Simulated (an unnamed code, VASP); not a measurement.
# Ir (Ir wire along [111], 7 atoms a period) in two plane-wave programs

One calculation is typed for both programs; each brings its own data sets. How far apart do they land? The structure shown is the end of the unnamed-code relaxation below.

Program: the unnamed code. Level of theory: plane waves, with VASP 6.6.1 beside it; PBE. Results are calculated unless marked as measured.

## (1) The structure

The cell holds 7 atoms: 7 Ir. Its edges and angles: a = 9.537 Å, b = 9.960 Å, c = 6.238 Å, α = 90.0°, β = 90.0°, γ = 90.0°. Vacuum lies along a and b. The structure's axis is c.

## (2) the unnamed code: relaxation, PBE

The unnamed code runs on its PAW soft_1 files.

This run makes the geometry at which the two programs are then compared.

Input file input.yaml:

```yaml
crystal:
  lattice:
    - [9.537, 0.0, 0.0]
    - [0.0, 9.96, 0.0]
    - [0.0, 0.0, 6.7030366253]
  atoms:
    - { symbol: Ir, position: [0.499973956, 0.499992057, 0.0] }
    - { symbol: Ir, position: [0.356506239, 0.420678759, 0.333333333] }
    - { symbol: Ir, position: [0.499973956, 0.658618651, 0.333333333] }
    - { symbol: Ir, position: [0.643441674, 0.420678759, 0.333333333] }
    - { symbol: Ir, position: [0.356506239, 0.579305354, 0.666666667] }
    - { symbol: Ir, position: [0.499973956, 0.341365462, 0.666666667] }
    - { symbol: Ir, position: [0.643441674, 0.579305354, 0.666666667] }
kpoints:
  mp_grid: { grid: [1, 1, 12] }
scf:
  occupations: { method: fermi_dirac, width: 0.05 }
hamiltonian:
  xc: pbe
  pseudopotentials: { kind: paw, paw: { folder: soft_1 } }
relax:
  cell: { fix: [a, b, alpha, beta, gamma] }
  max_steps: 45
  f_tol: 0.03
```

Run with:

```
$ dft run input.yaml --threads 4 --pin off --max-ram 16384MiB --backend cpu --events-out ev --progress --plain --runs-dir out
```

Numbers of over 12 decimals in the logs are rounded to 6 here.

Output:

```text
Engine: dft, aarch64-unknown-linux-gnu
Pseudopotentials: kind: paw
Pseudopotential: Ir, paw, valence charge 17, recommended cutoff 420 eV (normal), soft_1/Ir.paw
Functional definition: PBE
  parameter kappa = 0.804
  parameter beta = 0.066725
  exchange = pbe_x(kappa = kappa, mu = beta*pi^2/3)
  correlation = pbe_c(beta = beta)
Crystal: 7 atoms, lattice volume = 636.712 Å³
Basis set: ecut = 420 eV, 12441 PW (Γ), exchange–correlation on 128×144×90 points (8 copies of the dense FFT grid, shifted against one another)
Bands: 72, of which v1, the nominal top of the filled ones, is band 60 counted from 1 (59 counted from 0)
Symmetry: 4 space group operations
Space group: P2/m (ITA 10), of the structure as read, at distance tolerance 8.6e-5 Å
k-points: 7 of 12
Non-local potential: Ir, projectors of the file, l = 0: 3, l = 1: 2, l = 2: 2, l = 3: 1
PAW form: soft (Blöchl's): semilocal exchange-correlation on the pseudo side does not see the compensation charge
PAW one-centre angular grid: Ir, 590 points (default); XC on 64 Gauss nodes
Initial density: superposition of atomic densities (neutral atoms: chi_scale 0, normalization atom)
Initial wavefunctions: pseudopotential atomic-orbital guess
Functional: x = pbe(κ = 0.804, μ = 0.219515), c = pbe(β = 0.066725)
SCF iter   1: F=—  HF=-83540.763054 eV  |F-HF|=—  |Δ(HF+E_count)|=         —  Δρ=3.13e-2  dr2=1.57e1  ethr=3.10e-3  ⟨swp⟩=8.7  Hψ=2009  notcnv=0
preconditioner: auto → LDOS  [metal: Δε(μ)=0.141 eV  Ē_g=3.964 eV  σ=0.050 eV  W_gap=0.45  n_scr=92 (ndim 8)  ℏωp=11.7 eV  f_vac=0.642  D(μ)=14.73/eV (n_scr^D=84)  β→1.0]
SCF iter   2: F=—  HF=-83542.645380 eV  |F-HF|=—  |Δ(HF+E_count)|=    1.88e0  Δρ=4.25e-2  dr2=3.72e1  ethr=3.10e-3  ⟨swp⟩=3.7  Hψ=1323  notcnv=0  defer=7  recentre
SCF iter   3: F=—  HF=-83537.707638 eV  |F-HF|=—  |Δ(HF+E_count)|=    4.94e0  Δρ=1.31e-2  dr2=3.42e0  ethr=3.10e-3  ⟨swp⟩=3.3  Hψ=1331  notcnv=0  defer=6
SCF iter   4: F=—  HF=-83537.159829 eV  |F-HF|=—  |Δ(HF+E_count)|=   5.48e-1  Δρ=4.55e-3  dr2=3.53e-1  ethr=2.88e-3  ⟨swp⟩=2.0  Hψ=617  notcnv=0  defer=6
SCF iter   5: F=—  HF=-83537.132553 eV  |F-HF|=—  |Δ(HF+E_count)|=   2.73e-2  Δρ=1.87e-3  dr2=2.09e-2  ethr=2.96e-4  ⟨swp⟩=2.0  Hψ=800  notcnv=0  defer=6
SCF iter   6: F=—  HF=-83537.138891 eV  |F-HF|=—  |Δ(HF+E_count)|=   6.34e-3  Δρ=6.18e-4  dr2=4.19e-3  ethr=1.75e-5  ⟨swp⟩=2.0  Hψ=800  notcnv=0  defer=6
SCF iter   7: F=—  HF=-83537.139366 eV  |F-HF|=—  |Δ(HF+E_count)|=   4.75e-4  Δρ=2.92e-4  dr2=1.19e-3  ethr=3.52e-6  ⟨swp⟩=1.7  Hψ=549  notcnv=0  defer=6
SCF iter   8: F=—  HF=-83537.139290 eV  |F-HF|=—  |Δ(HF+E_count)|=   7.61e-5  Δρ=1.91e-4  dr2=3.70e-4  ethr=9.97e-7  ⟨swp⟩=2.0  Hψ=684  notcnv=0  defer=6
SCF iter   9: F=—  HF=-83537.139289 eV  |F-HF|=—  |Δ(HF+E_count)|=   9.42e-7  Δρ=1.26e-4  dr2=2.47e-4  ethr=3.11e-7  ⟨swp⟩=2.4  Hψ=721  notcnv=0  defer=6
SCF iter  10: F=—  HF=-83537.139266 eV  |F-HF|=—  |Δ(HF+E_count)|=   2.27e-5  Δρ=3.61e-5  dr2=1.49e-5  ethr=2.07e-7  ⟨swp⟩=1.0  Hψ=498  notcnv=0  defer=6
SCF iter  11: F=—  HF=-83537.139460 eV  |F-HF|=—  |Δ(HF+E_count)|=   1.94e-4  Δρ=1.14e-5  dr2=9.71e-7  ethr=1.26e-8  ⟨swp⟩=2.0  Hψ=670  notcnv=0  defer=6
SCF iter  12: F=—  HF=-83537.139460 eV  |F-HF|=—  |Δ(HF+E_count)|=   2.89e-7  Δρ=3.87e-6  dr2=1.52e-7  ethr=8.16e-10  ⟨swp⟩=2.0  Hψ=730  notcnv=0  defer=6
SCF iter  13: F=-83537.139460 eV  HF=-83537.139460 eV  |F-HF|=5.38e-9  |Δ(HF+E_count)|=   2.40e-8  Δρ=1.90e-6  dr2=2.32e-8  ethr=8.40e-11  ⟨swp⟩=4.0  Hψ=1617  notcnv=0
SCF 1 converged in 13 iterations: F = -83537.139460 eV  dr2 = 2.32e-8
  greatest PAW one-centre occupation: 1.000 electrons in one spin orbital (limit 2), on the Ir atom at site 0 (counted from 0), in its partial waves of l = 0
relax step   1: F+E_penalty+E_count = -83537.13945989 eV  Δ(F+E_penalty+E_count) = +0.000e0 eV  max|allowed force component| = 3.587e0 eV/Å  Δτ_max = 0.0000 Å  P = -5.228 GPa  Ω = 636.712 Å³  fix = [a, b, alpha, beta, gamma]  reactions: a -4.250, b -4.264 GPa; alpha -0.011 GPa/rad  (13 SCF iters, dr2 threshold 1.00e-7 eV, accepted)
[...]
relax step   4: F+E_penalty+E_count = -83539.72358335 eV  Δ(F+E_penalty+E_count) = -6.129e-2 eV  max|allowed force component| = 5.404e-2 eV/Å  Δτ_max = 0.0251 Å  P = +0.102 GPa  Ω = 591.458 Å³  energy of the carried Pulay correction = +3.246e-3 eV  fix = [a, b, alpha, beta, gamma]  reactions: a +0.120, b +0.069 GPa; alpha +0.001 GPa/rad  (8 SCF iters, dr2 threshold 7.00e-7 eV, accepted)
[...]
relax step   5: F+E_penalty+E_count = -83539.72419109 eV  Δ(F+E_penalty+E_count) = -6.077e-4 eV  max|allowed force component| = 1.769e-2 eV/Å  Δτ_max = 0.0038 Å  P = -0.002 GPa  Ω = 593.042 Å³  energy of the carried Pulay correction = +3.125e-3 eV  fix = [a, b, alpha, beta, gamma]  reactions: a +0.069, b +0.013 GPa; alpha -0.003 GPa/rad  (7 SCF iters, dr2 threshold 1.82e-7 eV, accepted)
[...]
relax step   6: F+E_penalty+E_count = -83539.72438102 eV  Δ(F+E_penalty+E_count) = -1.899e-4 eV  max|allowed force component| = 3.350e-3 eV/Å  Δτ_max = 0.0003 Å  P = +0.040 GPa  Ω = 592.533 Å³  energy of the carried Pulay correction = +3.164e-3 eV  fix = [a, b, alpha, beta, gamma]  reactions: a +0.092, b +0.033 GPa; alpha -0.002 GPa/rad  (6 SCF iters, dr2 threshold 1.98e-8 eV, accepted)
[...]
relax step   7: F+E_penalty+E_count = -83539.71983615 eV  Δ(F+E_penalty+E_count) = +4.545e-3 eV  max|allowed force component| = 3.748e-3 eV/Å  Δτ_max = 0.0000 Å  P = +0.043 GPa  Ω = 592.533 Å³  fix = [a, b, alpha, beta, gamma]  reactions: a +0.094, b +0.036 GPa; alpha -0.002 GPa/rad  stress off target by 1.10e-3 GPa on what of the cell is left free  SCF on the basis re-selected at this cell (its energy is not comparable with the rows above)  (8 SCF iters)
basis re-selected at this cell: Δ(F+E_penalty+E_count) = +4.545e-3 eV, ΔP = +0.002 GPa vs the last step (what re-selecting the basis moved, of the pressure what is left beyond the Pulay correction that the steps carried, after the strain that the cell walked since its last selection, with what the two solves' SCF thresholds leave and, on support functions, any second-order correction that the steps lacked; it is no m [...]
SCF converged after 8 iterations
Free energy (F): -83539.719836 eV
Harris-Foulkes:  -83539.719836 eV  (|F-HF|=1.46e-11)
Internal energy: -83539.550998 eV  (E = F + TS)
E sigma→0 (E₀):  -83539.635417 eV
Entropy (-TS):   -0.168839 eV (-24.120 meV/atom)
Fermi energy:    0.386821 eV
--- Per-component energies (eV) ---
  E_band       = -3481.103032
  E_kinetic    = 3778.866305
  E_local      = -46595.269998  (includes V_loc(G=0)·N_el)
  E_nonlocal   = 1342.515928
  E_hartree    = 20868.699169
  E_xc         = -1593.682380
  E_vxc        = -1771.093398  (∫ρ·V_xc dr)
  E_paw        = -64862.085703  (= ΣΔE_a)
  E_vpaw       = -1973.522303  (= ΣTr[D̂ρ^β])
  E_aug_tail   = 0.002582  (compensation charges beyond the density's cutoff)
  E_ewald      = 3521.403099
  E_smearing   = -0.168839  (= −TS)
  E_closure    = -0.000000  (closes the sum)
  Σ components = -83539.719836   (vs F -83539.719836, Δ=0.00e0)
--- Forces (eV/Å), atoms counted from 1 ---
  atom   1  Ir     0.00000000     0.00000000     0.00000000
  atom   2  Ir    -0.00065849    -0.00374815     0.00188397
  atom   3  Ir    -0.00000000     0.00054091    -0.00064878
  atom   4  Ir     0.00065849    -0.00374815     0.00188397
  atom   5  Ir    -0.00065849     0.00374815    -0.00188397
  atom   6  Ir     0.00000000    -0.00054091     0.00064878
  atom   7  Ir     0.00065849     0.00374815    -0.00188397
  max |Σ_I F_I| component: 0.00e0 eV/Å
--- Stress (GPa, compression-positive) ---
        0.094219      -0.000000      -0.000000
       -0.000000       0.035533       0.002039
       -0.000000       0.002039      -0.001096
  P = ⅓ Tr σ = 0.0429 GPa (0.429 kbar)
--- Relaxed structure (6 steps of the walk, 6 accepted, 1 SCFs on fresh bases) ---
  F+E_penalty+E_count = -83539.71983615 eV   max|allowed force component| = 3.748e-3 eV/Å   (the final SCF, on the basis selected at the relaxed cell)
  cell:  # Å, volume = 592.5329 Å³
    - [9.537, 0, 0]
    - [0, 9.96, 0]
    - [0, 0, 6.237942]
  atoms:
    - { symbol: Ir, position: [0.499974, 0.500000, 0] }
    - { symbol: Ir, position: [0.366694, 0.425871, 0.335101] }
    - { symbol: Ir, position: [0.499974, 0.647415, 0.334644] }
    - { symbol: Ir, position: [0.633254, 0.425871, 0.335101] }
    - { symbol: Ir, position: [0.366694, 0.574129, 0.664899] }
    - { symbol: Ir, position: [0.499974, 0.352585, 0.665356] }
    - { symbol: Ir, position: [0.633254, 0.574129, 0.664899] }
```

Wall time 53 s (4 threads of Arm Neoverse V1, shared host); peak memory 1.2 GiB.

## (3) VASP: single point, PBE

The same cell, functional, mesh and smearing now go to VASP, with its own data sets.

Lines of VASP's logs that name or quote its potential files are left out.

Input file INCAR:

```
SYSTEM = Ir
PREC = Accurate
ENCUT = 500
EDIFF = 1E-06
NELM = 120
ISMEAR = -1
SIGMA = 0.05
LREAL = .FALSE.
ALGO = Normal
GGA = PE
NBANDS = 39
LASPH = .TRUE.
LORBIT = 11
LWAVE = .FALSE.
LCHARG = .FALSE.
ISIF = 2
GGA_COMPAT = .FALSE.
KPAR = 2
```

Input file POSCAR:

```
Ir
1.0
    9.5370000000      0.0000000000      0.0000000000
    0.0000000000      9.9600000000      0.0000000000
    0.0000000000      0.0000000000      6.2379422762
Ir
7
Direct
    0.4999739563      0.5000000000      0.0000000000
    0.3666937802      0.4258708088      0.3351013443
    0.4999739563      0.6474152328      0.3346443659
    0.6332541324      0.4258708088      0.3351013443
    0.3666937802      0.5741291912      0.6648986557
    0.4999739563      0.3525847672      0.6653556341
    0.6332541324      0.5741291912      0.6648986557
```

Input file KPOINTS:

```
Automatic mesh
0
Gamma
1 1 12
0 0 0
```

The projector-augmented-wave data sets are Ir (PBE family, release 64).

Run with:

```
$ mpirun -np 2 vasp_std
```

Output:

```text
[banner, memory and clock lines left out]
running    2 mpi-ranks, on    1 nodes
 distrk:  each k-point on    1 cores,    2 groups
 distr:  one band on    1 cores,    1 groups

 POSCAR found type information on POSCAR Ir
 POSCAR found :  1 types and       7 ions
 LDA part: xc-table for (Slater+PW92), standard interpolation
 POSCAR, INCAR and KPOINTS ok, starting setup
 FFT: planning ... GRIDC
 FFT: planning ... GRID_SOFT
 FFT: planning ... GRID
 WAVECAR not read
 entering main loop
       N       E                     dE             d eps       ncg     rms          rms(c)
DAV:   1     0.464000251221E+03    0.46400E+03   -0.20874E+04   546   0.119E+03
DAV:   2     0.285358232543E+02   -0.43546E+03   -0.38954E+03   624   0.320E+02
DAV:   3    -0.410931933813E+02   -0.69629E+02   -0.65735E+02   756   0.109E+02
DAV:   4    -0.469043826756E+02   -0.58112E+01   -0.51761E+01   868   0.332E+01
DAV:   5    -0.472139361494E+02   -0.30955E+00   -0.28485E+00   782   0.584E+00    0.317E+01
DAV:   6    -0.447998406412E+02    0.24141E+01   -0.90362E+00   847   0.199E+01    0.159E+01
DAV:   7    -0.487494518456E+02   -0.39496E+01   -0.31472E+01   887   0.446E+01    0.209E+01
DAV:   8    -0.449325078495E+02    0.38169E+01   -0.10269E+01   836   0.261E+01    0.675E+00
DAV:   9    -0.442183102903E+02    0.71420E+00   -0.44810E+00   932   0.174E+01    0.481E+00
DAV:  10    -0.439725348390E+02    0.24578E+00   -0.78169E-01   916   0.837E+00    0.204E+00
DAV:  11    -0.439525470205E+02    0.19988E-01   -0.76945E-02   752   0.166E+00    0.117E+00
DAV:  12    -0.439495006894E+02    0.30463E-02   -0.92238E-03   857   0.655E-01    0.638E-01
DAV:  13    -0.439480355107E+02    0.14652E-02   -0.28478E-03   885   0.278E-01    0.327E-01
DAV:  14    -0.439478016782E+02    0.23383E-03   -0.10809E-03   908   0.208E-01    0.992E-02
DAV:  15    -0.439480075136E+02   -0.20584E-03   -0.33435E-04   842   0.107E-01    0.522E-02
DAV:  16    -0.439483201223E+02   -0.31261E-03   -0.55924E-05   638   0.445E-02    0.334E-02
DAV:  17    -0.439486643253E+02   -0.34420E-03   -0.12220E-04   800   0.745E-02    0.275E-02
DAV:  18    -0.439487223958E+02   -0.58070E-04   -0.15013E-05   624   0.270E-02    0.115E-02
DAV:  19    -0.439487429187E+02   -0.20523E-04   -0.87506E-06   745   0.141E-02    0.458E-03
DAV:  20    -0.439487570775E+02   -0.14159E-04   -0.17299E-06   392   0.844E-03    0.233E-03
DAV:  21    -0.439487605163E+02   -0.34388E-05   -0.38816E-07   294   0.358E-03    0.194E-03
DAV:  22    -0.439487622074E+02   -0.16912E-05   -0.41709E-07   322   0.348E-03    0.984E-04
DAV:  23    -0.439487623949E+02   -0.18750E-06   -0.15111E-07   273   0.220E-03
   1 F= -.43948762E+02 E0= -.43864173E+02  d E =-.169180E+00
```

Parts of OUTCAR (step 3):

```text
ion  position               nearest neighbor table
   1  0.500  0.500  0.000-   3 2.55   6 2.55   4 2.56   7 2.56   2 2.56   5 2.56
   2  0.367  0.426  0.335-   6 2.53   5 2.53   4 2.54   3 2.55   1 2.56
   3  0.500  0.647  0.335-   7 2.53   5 2.53   4 2.55   2 2.55   1 2.55
   4  0.633  0.426  0.335-   6 2.53   7 2.53   2 2.54   3 2.55   1 2.56
   5  0.367  0.574  0.665-   3 2.53   2 2.53   7 2.54   6 2.55   1 2.56
   6  0.500  0.353  0.665-   4 2.53   2 2.53   7 2.55   5 2.55   1 2.55
   7  0.633  0.574  0.665-   3 2.53   4 2.53   5 2.54   6 2.55   1 2.56

  LATTYP: Found a simple orthorhombic cell.
 ALAT       =     6.2379422762
 B/A-ratio  =     1.5288695499
 C/A-ratio  =     1.5966803729

 Subroutine GETGRP returns: Found  4 space group operations
 (whereof  2 operations were pure point group operations)

The static configuration has the point symmetry C_2 .
 The point group associated with its full space group is C_2h.

 Found      7 irreducible k-points:

   k-points           NKPTS =      7   k-points in BZ     NKDIM =      7   number of bands    NBANDS=     39

   dimension x,y,z NGX =    70 NGY =   80 NGZ =   48
   dimension x,y,z NGXF=   140 NGYF=  160 NGZF=   96

   ENCUT  =  500.0 eV  36.75 Ry    6.06 a.u.  17.39 18.16 11.37*2*pi/ulx,y,z

   NELECT =      63.0000    total number of electrons

 k-points in reciprocal lattice and weights: Automatic mesh
   0.00000000  0.00000000  0.00000000       0.083
   0.00000000  0.00000000  0.08333333       0.167
   0.00000000  0.00000000  0.16666667       0.167
   0.00000000  0.00000000  0.25000000       0.167
   0.00000000  0.00000000  0.33333333       0.167
   0.00000000  0.00000000  0.41666667       0.167
   0.00000000  0.00000000  0.50000000       0.083

 average (electrostatic) potential at core
       1 -60.5261       2 -60.5199       3 -60.5185       4 -60.5199       5 -60.5199
       6 -60.5185       7 -60.5199

 E-fermi :  -2.1854

 k-point     1 :       0.0000    0.0000    0.0000
  band No.  band energies     occupation
    ...
     30      -2.5151      1.99727
     31      -2.3136      1.85690
     32      -2.3068      1.83781
     33      -2.2153      1.28957
     34      -2.2031      1.17494
     35      -1.8051      0.00099
     36      -1.5359      0.00000
     37      -1.5336      0.00000
     38      -1.4028      0.00000
     39      -1.3477      0.00000

 k-point     2 :       0.0000    0.0000    0.0833
  band No.  band energies     occupation
    ...
     30      -2.5133      1.99716
     31      -2.3221      1.87793
     32      -2.3185      1.86931
     33      -2.1867      1.01252
     34      -2.1773      0.91918
     35      -1.8119      0.00114
     36      -1.5396      0.00000
     37      -1.5376      0.00000
     38      -1.4410      0.00000
     39      -1.4065      0.00000

 k-point     3 :       0.0000    0.0000    0.1667
  band No.  band energies     occupation
    ...
     28      -2.6370      1.99976
     29      -2.6356      1.99975
     30      -2.5081      1.99685
     31      -2.3157      1.86240
     32      -2.3144      1.85908
     33      -2.1301      0.49722
     34      -2.1231      0.44636
     35      -1.8310      0.00167
     36      -1.5664      0.00001
     37      -1.5449      0.00001
    ...

  Total        0.7026273      0.4850874      0.5545495      0.0000000      0.0048773      0.0000000
  in kB        1.8998668      1.3116505      1.4994721      0.0000000      0.0131879      0.0000000
  external PRESSURE =       1.5703298 kB  Pullay stress =       0.0000000 kB

  energy-cutoff  :      500.00
  volume of cell :      592.53
      direct lattice vectors                 reciprocal lattice vectors
     9.537000000  0.000000000  0.000000000     0.104854776  0.000000000  0.000000000
     0.000000000  9.960000000  0.000000000     0.000000000  0.100401606  0.000000000
     0.000000000  0.000000000  6.237942276     0.000000000  0.000000000  0.160309274

 POSITION                                       TOTAL-FORCE (eV/Angst)
 -----------------------------------------------------------------------------------
      4.76825      4.98000      0.00000         0.000000      0.000000      0.000000
      3.49716      4.24167      2.09034        -0.085432     -0.051396     -0.035626
      4.76825      6.44826      2.08749         0.000000      0.098028     -0.039098
      6.03934      4.24167      2.09034         0.085432     -0.051396     -0.035626
      3.49716      5.71833      4.14760        -0.085432      0.051396      0.035626
      4.76825      3.51174      4.15045         0.000000     -0.098028      0.039098
      6.03934      5.71833      4.14760         0.085432      0.051396      0.035626
 -----------------------------------------------------------------------------------
    total drift:                                0.000000     -0.000000     -0.000000

  FREE ENERGIE OF THE ION-ELECTRON SYSTEM (eV)
  ---------------------------------------------------
  free  energy   TOTEN  =       -43.9487623949 eV

  energy  without entropy=      -43.7795828490  energy(sigma->0) =      -43.86417262

 total charge
# of ion       s       p       d       tot
------------------------------------------
    1        0.751   0.581   6.965   8.297
    2        0.671   0.405   7.075   8.151
    3        0.673   0.406   7.073   8.152
    4        0.671   0.405   7.075   8.151
    5        0.671   0.405   7.075   8.151
    6        0.673   0.406   7.073   8.152
    7        0.671   0.405   7.075   8.151
--------------------------------------------------
tot          4.783   3.010  49.413  57.206

[... 3 further parts left out ...]
```

This run has no spin polarisation. Its electron count is odd, so without a moment it is a metal by construction.

## (4) Differences

Known differences besides the potentials themselves: the data sets hold 119 valence electrons in the unnamed code (on its PAW soft_1 files) and 63 in VASP; the cutoff is 420 eV in the unnamed code and 500 eV in VASP; the unnamed code's pressure holds a Pulay correction, VASP's none. Total energies have different zeros and are not compared.

The two programs side by side:

```tsv
quantity	unnamed code	VASP	difference
pressure (GPa)	0.04	0.16	-0.11
```

Forces (eV/Å; atoms numbered as in POSCAR):

```tsv
atom	unnamed code x, y, z	VASP x, y, z
Ir1	0.000, 0.000, 0.000	0.000, 0.000, 0.000
Ir2	-0.001, -0.004, 0.002	-0.085, -0.051, -0.036
Ir3	0.000, 0.001, -0.001	0.000, 0.098, -0.039
Ir4	0.001, -0.004, 0.002	0.085, -0.051, -0.036
Ir5	-0.001, 0.004, -0.002	-0.085, 0.051, 0.036
Ir6	0.000, -0.001, 0.001	0.000, -0.098, 0.039
Ir7	0.001, 0.004, -0.002	0.085, 0.051, 0.036
```

The forces differ by 56 meV/Å r.m.s., where the r.m.s. force is 0.002 eV/Å in the unnamed code and 0.057 eV/Å in VASP: the atoms lie near their places of rest in the unnamed code, so a percentage would say little (all taken over all components).

## (5) What came out

```
r.m.s. force difference (single point, PBE) : 56 meV/Å
```

**Reading.** The r.m.s. force difference is 56 meV/Å (single point, PBE), beyond the 12 meV/Å picked in this series as the mark of a large difference. The data sets hold unlike numbers of valence electrons (119 in the unnamed code and 63 in VASP), so part of the differences may come from the potentials. What causes the difference of the single point, PBE pair stays open here. How closely two codes agree says nothing of how well the functional describes the real material.

[Lines on the potential files, build, host, timing and source positions are cut from VASP's logs without a mark.]

[Logs are printed without paths, hosts, clocks, repeated set-up lines and the standing remarks that a program may print on its own settings, such as how far it seeks lower states.]

[Hosts, paths, dates, database ids (printed as entryN), source tags and the programs' standing remarks are cut or masked in the printed files.]

[VASP runs that did not converge can be left out without a line of their own.]
